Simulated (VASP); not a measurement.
Computed with PBE GGA, VASP's PBE PAW potentials (set 64) (plane waves; VASP 6.6.1).

VASP input:

### INCAR
```
# general
SYSTEM =ZnInGaO4
PREC   =Accurate
ENCUT  =400
LREAL  =.FALSE.   # projection in real space or not
LASPH  =.TRUE.   # aspherical one-centre terms

# electronic loop
EDIFF  =1E-6   # SCF stop (eV)
NELM   =100   # most electronic steps
ALGO   =Normal
LMAXMIX=4   # l cut-off of mixed one-centre charges

# smearing
ISMEAR =-1   # Fermi-Dirac
SIGMA  =0.1   # width (eV)

# functional
GGA    =PE   # PBE

# ions
ISIF   =2   # forces and stress, cell fixed

# output
LWAVE  =.FALSE.
LCHARG =.FALSE.
```

File POSCAR:
```
ZnInGaO4
1
    1.6781430000     0.9688770000     8.8516340000
   -1.6781430000     0.9688770000     8.8516340000
    0.0000000000    -1.9377530000     8.8516340000
In Ga Zn O
1 1 1 4
Direct
  0.0000000000   0.0000000000   0.0000000000
  0.7829000000   0.7829000000   0.7829000000
  0.2171000000   0.2171000000   0.2171000000
  0.8718000000   0.8718000000   0.8718000000
  0.1282000000   0.1282000000   0.1282000000
  0.7072000000   0.7072000000   0.7072000000
  0.2928000000   0.2928000000   0.2928000000
```

**KPOINTS**
```
Automatic mesh
0
Gamma
7 7 7
0 0 0
```

POTCAR, in this order: In_d Ga_d Zn O (PBE.64 set). Program: vasp_std.

What VASP printed:

File OSZICAR:
```
       N       E                     dE             d eps       ncg     rms          rms(c)
DAV:   1     0.675379999150E+03    0.67538E+03   -0.25626E+04  3363   0.220E+03
DAV:   2     0.682719768160E+02   -0.60711E+03   -0.58141E+03  3585   0.563E+02
DAV:   3    -0.367558424286E+02   -0.10503E+03   -0.10227E+03  3604   0.214E+02
DAV:   4    -0.435400398549E+02   -0.67842E+01   -0.67157E+01  4377   0.576E+01
DAV:   5    -0.437285333723E+02   -0.18849E+00   -0.18817E+00  4106   0.915E+00    0.174E+01
DAV:   6    -0.372510912741E+02    0.64774E+01   -0.25694E+01  5593   0.711E+01    0.106E+01
DAV:   7    -0.374477017486E+02   -0.19661E+00   -0.34675E+00  3531   0.146E+01    0.516E+00
DAV:   8    -0.373963588960E+02    0.51343E-01   -0.49101E-01  4840   0.516E+00    0.255E+00
DAV:   9    -0.373794331803E+02    0.16926E-01   -0.15959E-01  5416   0.401E+00    0.584E-01
DAV:  10    -0.373770342220E+02    0.23990E-02   -0.27350E-02  4452   0.135E+00    0.187E-01
DAV:  11    -0.373773337508E+02   -0.29953E-03   -0.65464E-03  4142   0.537E-01    0.962E-02
DAV:  12    -0.373775518143E+02   -0.21806E-03   -0.61306E-04  3927   0.230E-01    0.485E-02
DAV:  13    -0.373776595200E+02   -0.10771E-03   -0.21980E-04  3651   0.100E-01    0.232E-02
DAV:  14    -0.373776570823E+02    0.24377E-05   -0.35785E-05  4786   0.540E-02    0.122E-02
DAV:  15    -0.373776581401E+02   -0.10578E-05   -0.12055E-05  4100   0.284E-02    0.477E-03
DAV:  16    -0.373776587810E+02   -0.64091E-06   -0.23178E-06  3045   0.248E-02
   1 F= -.37377659E+02 E0= -.37374313E+02  d E =-.669224E-02
```

File OUTCAR:
```
------------------------ aborting loop because EDIFF is reached ----------------------------------------
  FORCE on cell =-STRESS in cart. coord.  units (eV):
  Direction    XX          YY          ZZ          XY          YZ          ZX
  --------------------------------------------------------------------------------------
  Total       -2.1317960     -2.1317975     -4.5229269      0.0000000     -0.0000002      0.0000000
  in kB      -39.5534218    -39.5534507    -83.9185541      0.0000000     -0.0000032      0.0000000
  external PRESSURE =     -54.3418089 kB  Pullay stress =       0.0000000 kB
  volume of cell :       86.35
      direct lattice vectors                 reciprocal lattice vectors
     1.678143000  0.968877000  8.851634000     0.297948387  0.172020519  0.037657824
    -1.678143000  0.968877000  8.851634000    -0.297948387  0.172020519  0.037657824
     0.000000000 -1.937753000  8.851634000     0.000000000 -0.344041037  0.037657844
 POSITION                                       TOTAL-FORCE (eV/Angst)
 -----------------------------------------------------------------------------------
      0.00000      0.00000      0.00000         0.000000     -0.000000     -1.415935
      0.00000      0.00000     20.78983         0.000000      0.000000      0.830328
      0.00000      0.00000      5.76507         0.000000      0.000000      0.351500
      0.00000      0.00000     23.15056         0.000000     -0.000000     -1.550753
      0.00000      0.00000      3.40434         0.000000     -0.000000     -1.157253
      0.00000      0.00000     18.77963         0.000000      0.000000      1.732569
      0.00000      0.00000      7.77528         0.000000      0.000000      1.209544
 -----------------------------------------------------------------------------------
    total drift:                               -0.000000     -0.000010     -0.001091
  FREE ENERGIE OF THE ION-ELECTRON SYSTEM (eV)
  ---------------------------------------------------
  free  energy   TOTEN  =       -37.3776587810 eV

  energy  without entropy=      -37.3709665407  energy(sigma->0) =      -37.37431266
```
(Selected blocks of OUTCAR.)

**OUTCAR**
```
 val. band max:        4.3919318216   @ k =   0.1429   0.1429   0.1429

 cond. band min:       4.8490732320   @ k =   0.2857   0.2857   0.2857


 Fermi energy:         4.5644799631

 k-point     1 :       0.0000    0.0000    0.0000
  band No.  band energies     occupation
      1     -15.4598      2.00000
      2     -14.5160      2.00000
      3     -13.1438      2.00000
      4     -12.6669      2.00000
      5     -10.6754      2.00000
      6     -10.6754      2.00000
      7     -10.3464      2.00000
      8     -10.3464      2.00000
      9     -10.0382      2.00000
     10      -9.2654      2.00000
     11      -9.2654      2.00000
     12      -9.1525      2.00000
     13      -8.9418      2.00000
     14      -8.9418      2.00000
     15      -1.8738      2.00000
     16      -0.9985      2.00000
     17      -0.9954      2.00000
     18      -0.9954      2.00000
     19       0.1220      2.00000
     20       0.1220      2.00000
     21       0.3778      2.00000
     22       0.5627      2.00000
     23       0.5627      2.00000
     24       1.3588      2.00000
     25       1.7563      2.00000
     26       1.7563      2.00000
     27       2.9276      2.00000
     28       2.9276      2.00000
     29       3.1627      2.00000
     30       4.1541      1.96753
     31       4.3878      1.70813
     32       4.3878      1.70813
     33       6.9613      0.00000
     34       8.6524      0.00000
     35       9.2876      0.00000
     36      12.8467      0.00000
     37      12.8485      0.00000

 k-point     2 :       0.1429    0.0000    0.0000
  band No.  band energies     occupation
      1     -15.3673      2.00000
      2     -14.4372      2.00000
      3     -13.1616      2.00000
      4     -12.6373      2.00000
      5     -10.6410      2.00000
      6     -10.6406      2.00000
      7     -10.3620      2.00000
      8     -10.3488      2.00000
      9     -10.0509      2.00000
     10      -9.2092      2.00000
     11      -9.1383      2.00000
...
```

At this cut-off the stress carries a Pulay error, which pulls relaxed volumes low. Unless said otherwise, spin-orbit coupling is left out, though it shifts the bands of the heavy elements here.

The structure was generated: ZnInGaO4 was put into an ordered model structure, which need not be its known phase. Neither the cell nor the atoms were relaxed at this level. As run, it is a metal: the 62 electrons would fill 31 bands, but band 32 lies below the Fermi level at Γ and far above it at other k-points. The printed band edges are only the nearest levels below and above the Fermi level on this mesh, not the edges of a gap. The k-mesh is coarse (spacing up to 0.31 per Å, 2π included), so the numbers may not be converged in it.
